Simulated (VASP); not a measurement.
Given:

```
CELL_PARAMETERS angstrom
      5.13299     0.00000     0.00000
     -2.56650     4.44530     0.00000
      0.00000     0.00000     5.21654
ATOMIC_POSITIONS crystal
  K  0.33333 0.66667 0.77811
  K  0.66667 0.33333 0.22189
  Pt 0.00000 0.00000 0.50000
  C  0.00000 0.00000 0.87867
  C  0.00000 0.00000 0.12133
```

Method: r2SCAN meta-GGA with spin-orbit coupling, VASP's PBE PAW potentials (set 64) (plane waves; VASP 6.6.1). Settings: 520 eV cut-off, 5×5×4 Γ-centred mesh, Gaussian smearing of 0.050 eV, potentials K_sv Pt C.

Question: Give the energies of bands 27 to 40 at the high-symmetry points, in eV from the valence-band maximum.

Answer: 
| band | Γ | M | K | A | L | H |
|---|---|---|---|---|---|---|
| 27 | -3.28 | -3.19 | -3.17 | -2.59 | -2.36 | -2.33 |
| 28 | -3.28 | -3.19 | -3.17 | -2.59 | -2.36 | -2.33 |
| 29 | -2.97 | -2.97 | -2.96 | -2.36 | -2.09 | -2.04 |
| 30 | -2.97 | -2.97 | -2.96 | -2.36 | -2.09 | -2.04 |
| 31 | -2.50 | -2.03 | -1.99 | -1.33 | -1.26 | -1.28 |
| 32 | -2.50 | -2.03 | -1.99 | -1.33 | -1.26 | -1.28 |
| 33 | -1.99 | -1.80 | -1.75 | -0.42 | -0.43 | -0.45 |
| 34 | -1.99 | -1.80 | -1.75 | -0.42 | -0.43 | -0.45 |
| 35 | -1.31 | -1.26 | -1.30 | 0.00 | -0.04 | -0.06 |
| 36 | -1.31 | -1.26 | -1.30 | 0.00 | -0.04 | -0.06 |
| 37 | 3.70 | 2.08 | 2.49 | 1.84 | 0.79 | 1.23 |
| 38 | 3.70 | 2.08 | 2.49 | 1.84 | 0.79 | 1.23 |
| 39 | 4.07 | 3.53 | 2.58 | 2.17 | 2.20 | 1.50 |
| 40 | 4.07 | 3.53 | 2.58 | 2.17 | 2.20 | 1.50 |

The gap is indirect, 0.79 eV, from the valence maximum at A to the conduction minimum at L.

The structure comes from a computed database's K2PtC2 entry (P-3m1); how it stands against other phases isn't given here. It was relaxed first.
